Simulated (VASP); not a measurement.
LiS2: single point with PBE

Crystal: LiS2.

```
CELL_PARAMETERS angstrom
0.00000 2.90343 2.90343
2.90343 0.00000 2.90343
2.90343 2.90343 0.00000
ATOMIC_POSITIONS crystal
Li 0.00000 0.00000 0.00000
S 0.25000 0.25000 0.25000
S 0.75000 0.75000 0.75000
```

The cell was built by a generator and needn't be a form met in nature.

```json
{"Program": "VASP 6.6.1", "Task": "single point", "Functional": "PBE", "Potentials or basis": "VASP PAW PBE potentials, release 64 (Li_sv, S)", "Cutoff": "520 eV", "k mesh": "14 × 14 × 14", "Occupations": "gaussian, width 0.1 eV", "Spin": "no spin polarisation"}
```

The band gap on the k mesh is none (metal or under the smearing width).

Levels at points of the mesh, in eV from the Fermi level:
| k point | band 3 | band 4 | band 5 | band 6 | band 7 | band 8 | band 9 | band 10 | band 11 | band 12 |
| --- | --- | --- | --- | --- | --- | --- | --- | --- | --- | --- |
| (0.00, 0.00, 0.00) | -9.92 | -3.07 | -3.07 | -3.07 | 0.22 | 0.22 | 0.22 | 4.84 | 4.84 | 4.84 |
| (0.50, 0.00, 0.00) | -12.51 | -2.41 | -2.41 | -2.11 | -2.07 | -2.07 | -2.07 | 8.67 | 8.67 | 8.73 |
| (0.50, 0.50, 0.00) | -11.40 | -5.75 | -4.59 | -4.59 | 1.32 | 1.32 | 2.14 | 4.05 | 8.76 | 9.24 |

It took 36 s on 1 thread of Intel Xeon 6975P-C (shared host), peak memory 0.2 GiB.
